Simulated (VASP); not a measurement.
# Li3Y (Pm-3m) in VASP: a series of runs

Runs on Li3Y. Level: PBEsol. Tasks: single point, relaxation of volume and atoms at fixed shape.

All numbers are computed with VASP 6.6.1; they aren't measurements. Logs are shortened: lines on timing, memory, paths and dates and some standing lists are left out, and cuts for length are marked.

## Step 1: The cell of the first run

The structure is cubic, space group Pm-3m (No. 221). Conventional cell: a = 4.582 Å, b = 4.582 Å, c = 4.582 Å, α = 90.00°, β = 90.00°, γ = 90.00°. Within 4.3 Å of Li (site symmetry 4/mmm) lie 8 Li at 3.24 Å and 4 Y at 3.24 Å. Y (site symmetry m-3m) has 12 Li at 3.24 Å within 4.3 Å.

## Step 2: Single point, PBEsol

INCAR reads:

```
SYSTEM = Li3Y
PREC     = Accurate       ! precision mode
ENCUT    = 750            ! plane-wave cutoff, eV
EDIFF    = 1E-6           ! SCF threshold, eV
ISMEAR   = -1             ! smearing method
SIGMA    = 0.1            ! smearing width, eV
LREAL    = .False.        ! projectors in reciprocal space
LASPH    = .True.         ! aspherical terms in the spheres
NELM     = 120            ! most SCF steps
ALGO     = Normal         ! electronic algorithm
ISIF     = 2              ! what is computed and relaxed
LWAVE    = .False.        ! write WAVECAR
LCHARG   = .True.         ! write CHGCAR
GGA      = PS             ! functional
LELF     = .True.         ! ELF
LVHAR    = .True.       
NBANDS   = 30             ! bands
GGA_COMPAT= .False.
```

KPOINTS reads:

```
regular mesh
0
Gamma
  4 4 4
  0 0 0
```

POSCAR reads:

```
Li3Y
1.0
    0.0000000000      4.5818967131      4.5818967131
    4.5818967131      0.0000000000      4.5818967131
    4.5818967131      4.5818967131      0.0000000000
Li Y
6 2
Direct
    0.0000000000      0.0000000000      0.0000000000
    0.0000000000      0.0000000000      0.5000000000
    0.0000000000      0.5000000000      0.0000000000
    0.5000000000      0.0000000000      0.5000000000
    0.5000000000      0.5000000000      0.0000000000
    0.5000000000      0.5000000000      0.5000000000
    0.0000000000      0.5000000000      0.5000000000
    0.5000000000      0.0000000000      0.0000000000
```

Potentials or basis: VASP PAW PBE potentials, release 64 (Li_sv, Y_sv).

On the command line:

```sh
cat potpaw_PBE.64/Li_sv/POTCAR potpaw_PBE.64/Y_sv/POTCAR > POTCAR
mpirun -np 1 vasp_std > vasp.out
```

OUTCAR:

```text
SYSTEM = Li3Y
   PREC = Accurate
   ENCUT = 750
   EDIFF = 1E-6
   ISMEAR = -1
   LREAL = .False.
   LASPH = .True.
   NELM = 120
   ISIF = 2
   GGA = PS

 ion  position               nearest neighbor table
   1  0.000  0.000  0.000-   8 3.24   7 3.24   7 3.24   8 3.24
   2  0.000  0.000  0.500-   7 3.24   8 3.24   7 3.24   8 3.24
   3  0.000  0.500  0.000-   7 3.24   7 3.24   8 3.24   8 3.24
   4  0.500  0.000  0.500-   8 3.24   8 3.24   7 3.24   7 3.24
   5  0.500  0.500  0.000-   8 3.24   7 3.24   8 3.24   7 3.24
   6  0.500  0.500  0.500-   7 3.24   8 3.24   8 3.24   7 3.24
   7  0.000  0.500  0.500-   2 3.24   3 3.24   6 3.24   1 3.24   3 3.24   5 3.24   1 3.24   2 3.24
                             4 3.24   4 3.24   5 3.24   6 3.24
   8  0.500  0.000  0.000-   1 3.24   4 3.24   5 3.24   2 3.24   4 3.24   6 3.24   3 3.24   5 3.24
                             6 3.24   1 3.24   2 3.24   3 3.24

  LATTYP: Found a face centered cubic cell.
 ALAT       =     9.1637934262

  Lattice vectors:

 A1 = (   0.0000000000,   4.5818967131,   4.5818967131)
 A2 = (   4.5818967131,   0.0000000000,   4.5818967131)
 A3 = (   4.5818967131,   4.5818967131,   0.0000000000)

Analysis of symmetry for initial positions (statically):
=====================================================================
 Subroutine PRICEL returns following result:

  LATTYP: Found a simple cubic cell.
 ALAT       =     4.5818967131

  Lattice vectors:

 A1 = (  -4.5818967131,   0.0000000000,   0.0000000000)
 A2 = (   0.0000000000,   0.0000000000,   4.5818967131)
 A3 = (   0.0000000000,   4.5818967131,   0.0000000000)

   2 primitive cells build up your supercell.

 Routine SETGRP: Setting up the symmetry group for a
 face centered cubic supercell.

 Subroutine GETGRP returns: Found 48 space group operations
 (whereof 16 operations were pure point group operations)
 out of a pool of 48 trial point group operations.

The static configuration has the point symmetry D_4h.
 The point group associated with its full space group is O_h .

Analysis of symmetry for dynamics (positions and initial velocities):
=====================================================================
 Subroutine PRICEL returns following result:

  LATTYP: Found a simple cubic cell.
 ALAT       =     4.5818967131

  Lattice vectors:

 A1 = (  -4.5818967131,   0.0000000000,   0.0000000000)
 A2 = (   0.0000000000,   0.0000000000,   4.5818967131)
 A3 = (   0.0000000000,   4.5818967131,   0.0000000000)

   2 primitive cells build up your supercell.

 Routine SETGRP: Setting up the symmetry group for a
 face centered cubic supercell.

 Subroutine GETGRP returns: Found 48 space group operations
 (whereof 16 operations were pure point group operations)
 out of a pool of 48 trial point group operations.

The dynamic configuration has the point symmetry D_4h.
 The point group associated with its full space group is O_h .

 Subroutine INISYM returns: Found 48 space group operations
 (whereof 16 operations are pure point group operations),
 and found     2 'primitive' translations

----------------------------------------------------------------------------------------

                                     Primitive cell

  volume of cell :      96.1913

  direct lattice vectors                    reciprocal lattice vectors
    -4.581896713  0.000000000  0.000000000    -0.218250227  0.000000000  0.000000000
     0.000000000  0.000000000  4.581896713     0.000000000  0.000000000  0.218250227
     0.000000000  4.581896713  0.000000000     0.000000000  0.218250227  0.000000000

  length of vectors
     4.581896713  4.581896713  4.581896713     0.218250227  0.218250227  0.218250227

  position of ions in fractional coordinates (direct lattice)
     0.000000000  0.000000000  0.000000000
     0.500000000  0.000000000  0.500000000
     0.500000000  0.500000000  0.000000000
     0.000000000  0.500000000  0.500000000

  ion indices of the primitive-cell ions
   primitive index   ion index
                 1           1
                 2           2
                 3           3
                 4           8

----------------------------------------------------------------------------------------

 KPOINTS: regular mesh

Automatic generation of k-mesh.
 Grid dimensions read from file:
 generate k-points for:    4    4    4

 Generating k-lattice:

  Cartesian coordinates                     Fractional coordinates (reciprocal lattice)
    -0.027281278  0.027281278  0.027281278     0.250000000  0.000000000  0.000000000
     0.027281278 -0.027281278  0.027281278     0.000000000  0.250000000  0.000000000
     0.027281278  0.027281278 -0.027281278     0.000000000  0.000000000  0.250000000

  Length of vectors
     0.047252560  0.047252560  0.047252560

  Shift w.r.t. Gamma in fractional coordinates (k-lattice)
     0.000000000  0.000000000  0.000000000

 Subroutine IBZKPT returns following result:
 ===========================================

 Found      8 irreducible k-points:

 Following reciprocal coordinates:
            Coordinates               Weight
  0.000000  0.000000  0.000000      1.000000
  0.250000  0.000000  0.000000      8.000000
  0.500000  0.000000  0.000000      4.000000
  0.250000  0.250000  0.000000      6.000000
  0.500000  0.250000  0.000000     24.000000
 -0.250000  0.250000  0.000000     12.000000
  0.500000  0.500000  0.000000      3.000000
 -0.250000  0.500000  0.250000      6.000000
   k-points           NKPTS =      8   k-points in BZ     NKDIM =      8   number of bands    NBANDS=     30
   number of dos      NEDOS =    301   number of ions     NIONS =      8
   total plane-waves  NPLWV = 216000
   dimension x,y,z NGX =    60 NGY =   60 NGZ =   60
   dimension x,y,z NGXF=   120 NGYF=  120 NGZF=  120
   ions per type =               6   2
   NGX,Y,Z   is equivalent  to a cutoff of  15.39, 15.39, 15.39 a.u.
   NGXF,Y,Z  is equivalent  to a cutoff of  30.79, 30.79, 30.79 a.u.
 SYSTEM =  Li3Y
   PREC   = accura    normal or accurate (medium, high low for compatibility)
   ISTART =      0    job   : 0-new  1-cont  2-samecut
   ICHARG =      2    charge: 1-file 2-atom 10-const
   ISPIN  =      1    spin polarized calculation?
   LNONCOLLINEAR =      F non collinear calculations
   LSORBIT =      F    spin-orbit coupling
   LASPH  =      T    aspherical Exc in radial PAW
   ENCUT  =  750.0 eV  55.12 Ry    7.42 a.u.  14.47 14.47 14.47*2*pi/ulx,y,z
   NELM   =    120;   NELMIN=  2; NELMDL= -5     # of ELM steps
   EDIFF  = 0.1E-05   stopping-criterion for ELM
   LREAL  =      F    real-space projection
   EDIFFG = 0.1E-04   stopping-criterion for IOM
   NSW    =      0    number of steps for IOM
   IBRION =     -1    ionic relax: 0-MD 1-quasi-New 2-CG
   NFREE  =      0    steps in history (QN), initial steepest desc. (CG)
   ISIF   =      2    stress and relaxation
   ISYM   =      2    0-nonsym 1-usesym 2-fastsym
   POTIM  = 0.5000    time-step for ionic-motion
   TEBEG  =    0.0;   TEEND  =   0.0 temperature during run
   PSTRESS=    0.0 pullay stress
   NELECT =      40.0000    total number of electrons
   NUPDOWN=      -1.0000    fix difference up-down
   EMIN   =  10.00;   EMAX   =-10.00  energy-range for DOS
   EFERMI =   0.00;   METHOD = LEGACY
   ISMEAR =    -1;   SIGMA  =   0.10  broadening in eV -4-tet -1-fermi 0-gaus
   EFERMI_NEDOS =   21; number of points for ismear=-14 and -15
   IALGO  =     38    algorithm
   IMIX   =      4    mixing-type and parameters
     AMIX     =   0.40;   BMIX     =  1.00
     AMIX_MAG =   1.60;   BMIX_MAG =  1.00
  volume/ion in A,a.u.               =      24.05       162.28
  Fermi-wavevector in a.u.,A,eV,Ry     =   0.969854  1.832758 12.797859  0.940616
  Thomas-Fermi vector in A             =   2.099941
   LORBIT       =      0    0 simple, 1 ext, 2 COOP (PROOUT), +10 PAW based schemes
   GGA     = PS    functional components
   LHFCALC =     F    Hartree Fock is set to
   AEXX    =    0.0000 exact exchange contribution
   IVDW    =     0    specifies the selected vdW correction
   LEPSILON=     F    determine dielectric tensor
   LRPA    =     F    only Hartree local field effects (RPA)
 non-spin polarized calculation
  energy-cutoff  :      750.00
  volume of cell :      192.38
 maximum number of plane-waves:      9028
 NGX is ok and might be reduce to    60
   NGX = 29   NGY = 29   NGZ = 29

 number of electron      40.0000006 magnetization

 Free energy of the ion-electron system (eV)
  ---------------------------------------------------
  ext. energy  EPLUGINS =         0.00000000
  ---------------------------------------------------
  free energy    TOTEN  =       -23.56274914 eV

  energy without entropy =      -23.21340967  energy(sigma->0) =      -23.38807940

 E-fermi :   1.2652     XC(G=0):  -7.8600

 val. band max:        1.2347467640   @ k =   0.5000   0.2500   0.0000
 cond. band min:       1.2692990623   @ k =   0.5000   0.5000   0.0000
 fundamental gap:      0.0345522984
 Fermi energy:         1.2651876286

 k-point     1 :       0.0000    0.0000    0.0000
  band No.  band energies     occupation
      1     -44.1960      2.00000
      2     -44.1888      2.00000
      3     -44.1888      2.00000
      4     -44.1888      2.00000
      5     -44.1855      2.00000
      6     -44.1855      2.00000
[... 22 lines left out ...]
     29       3.3206      0.00000
     30       3.3208      0.00000

 k-point     2 :       0.2500    0.0000    0.0000
  band No.  band energies     occupation
      1     -44.1949      2.00000
      2     -44.1899      2.00000
      3     -44.1884      2.00000
      4     -44.1884      2.00000
      5     -44.1860      2.00000
      6     -44.1860      2.00000
[... 22 lines left out ...]
     29       3.7655      0.00000
     30       3.9931      0.00000

 k-point     3 :       0.5000    0.0000    0.0000
  band No.  band energies     occupation
      1     -44.1923      2.00000
      2     -44.1923      2.00000
      3     -44.1872      2.00000
      4     -44.1872      2.00000
      5     -44.1872      2.00000
      6     -44.1872      2.00000
[... 154 lines left out ...]
     29       3.9466      0.00000
     30       4.5933      0.00000

 k-point     8 :      -0.2500    0.5000    0.2500
  band No.  band energies     occupation
      1     -44.1913      2.00000
      2     -44.1913      2.00000
      3     -44.1889      2.00000
      4     -44.1889      2.00000
      5     -44.1865      2.00000
      6     -44.1865      2.00000
[... 22 lines left out ...]
     29       4.3331      0.00000
     30       4.3331      0.00000

------------------------ aborting loop because EDIFF is reached ----------------------------------------

  FORCE on cell =-STRESS in cart. coord.  units (eV):
  Direction    XX          YY          ZZ          XY          YZ          ZX
  --------------------------------------------------------------------------------------
  -------------------------------------------------------------------------------------
  Total       -0.0538199     -0.0538199     -0.0538199     -0.0000000     -0.0000000     -0.0000000
  in kB       -0.4482159     -0.4482159     -0.4482159     -0.0000000     -0.0000000     -0.0000000
  external PRESSURE =      -0.4482159 kB  Pullay stress =       0.0000000 kB

 VOLUME and BASIS-vectors are now :
 -----------------------------------------------------------------------------
  energy-cutoff  :      750.00
  volume of cell :      192.38
      direct lattice vectors                 reciprocal lattice vectors
     0.000000000  4.581896713  4.581896713    -0.109125114  0.109125114  0.109125114
     4.581896713  0.000000000  4.581896713     0.109125114 -0.109125114  0.109125114
     4.581896713  4.581896713  0.000000000     0.109125114  0.109125114 -0.109125114

 POSITION                                       TOTAL-FORCE (eV/Angst)
 -----------------------------------------------------------------------------------
      0.00000      0.00000      0.00000         0.000000     -0.000000     -0.000000
      2.29095      2.29095      0.00000        -0.000000      0.000000      0.000000
      2.29095      0.00000      2.29095        -0.000000     -0.000000     -0.000000
      2.29095      4.58190      2.29095        -0.000000      0.000000      0.000000
      2.29095      2.29095      4.58190         0.000000     -0.000000     -0.000000
      4.58190      4.58190      4.58190         0.000000      0.000000     -0.000000
      4.58190      2.29095      2.29095         0.000000      0.000000      0.000000
      0.00000      2.29095      2.29095         0.000000      0.000000     -0.000000
 -----------------------------------------------------------------------------------
    total drift:                               -0.000000     -0.000000     -0.000000

  FREE ENERGIE OF THE ION-ELECTRON SYSTEM (eV)
  ---------------------------------------------------
  free  energy   TOTEN  =       -23.5627491400 eV

  energy  without entropy=      -23.2134096661  energy(sigma->0) =      -23.38807940
```

Run time: 75 s. Hardware: 1 thread of AMD EPYC 9R45 (Zen 5), shared host; peak memory 0.44 GiB.

What came out:

```yaml
Free_energy: -23.5627 eV
Pressure: 0.0 GPa
Band_gap_on_the_k_mesh: zero (bands 20 and 21 overlap by 0.27 eV)
```

Caveat: the PAW data sets were made with another functional, which shifts forces and pressure a little.

## Step 3: Relaxation of volume and atoms at fixed shape, PBEsol

This run uses another cell than the first one, of 24.14 Å³/atom.

INCAR reads:

```
SYSTEM = Li3Y
  ALGO = Normal
  EDIFF = 1E-7
  EDIFFG = -0.03
  ENCUT = 750
  GGA = PS
  GGA_COMPAT = .False.
  IBRION = 2
  ISIF = 8
  ISMEAR = -1
  LASPH = .True.
  LCHARG = .False.
  LREAL = .False.
  LWAVE = .False.
  NELM = 120
  NELMIN = 4
  NSW = 80
  PREC = Accurate
  SIGMA = 0.1
```

KPOINTS reads:

```
k-points
0
Gamma
  4 4 4
  0 0 0
```

POSCAR, as its differences from that of step 2:

```diff
@@ -2,5 +2,5 @@
 1.0
-    0.0000000000      4.5818967131      4.5818967131
-    4.5818967131      0.0000000000      4.5818967131
-    4.5818967131      4.5818967131      0.0000000000
+    0.0000000000      4.5875000000      4.5875000000
+    4.5875000000      0.0000000000      4.5875000000
+    4.5875000000      4.5875000000      0.0000000000
 Li Y
```

Potentials or basis: VASP PAW PBE potentials, release 64 (Li_sv, Y_sv).

On the command line:

```sh
cat potpaw_PBE.64/Li_sv/POTCAR potpaw_PBE.64/Y_sv/POTCAR > POTCAR
mpirun -np 1 vasp_std > vasp.out
```

Wall time 80 s (1 thread of AMD EPYC 9R45 (Zen 5), shared host); peak memory 0.49 GiB.

The run converged. Its results:

* Free energy: -23.5625 eV
* Pressure after relaxing: -0.2 GPa
* Band gap on the k mesh: zero (bands 20 and 21 overlap by 0.27 eV)

Final structure:
```xyz
8
Lattice="0.0000 4.5875 4.5875 4.5875 0.0000 4.5875 4.5875 4.5875 0.0000" Properties=species:S:1:pos:R:3 pbc="T T T"
Li    0.0000    0.0000    0.0000
Li    2.2938    2.2938    0.0000
Li    2.2938    0.0000    2.2938
Li    2.2938    4.5875    2.2938
Li    2.2938    2.2938    4.5875
Li    4.5875    4.5875    4.5875
Y     4.5875    2.2938    2.2938
Y     0.0000    2.2938    2.2938
```

Levels at points of the mesh, in eV from the Fermi level:
```tsv
k point	band 16	band 17	band 18	band 19	band 20	band 21	band 22	band 23	band 24	band 25
(0.00, 0.00, 0.00)	-0.13	-0.13	-0.13	0.07	0.07	0.21	0.26	0.26	0.26	1.65
(0.50, 0.00, 0.00)	-2.67	-0.35	-0.35	-0.21	-0.21	-0.21	-0.21	0.76	0.76	0.76
(0.50, 0.50, 0.00)	-1.78	-1.62	-1.39	-0.37	-0.37	0.01	0.53	0.53	0.95	0.95
```

Caveat: the relaxation stopped at its first step, so nothing moved; the PAW data sets were made with another functional, which shifts forces and pressure a little.

The gap in the log of VASP goes by the Fermi energy; the results here count the filled bands.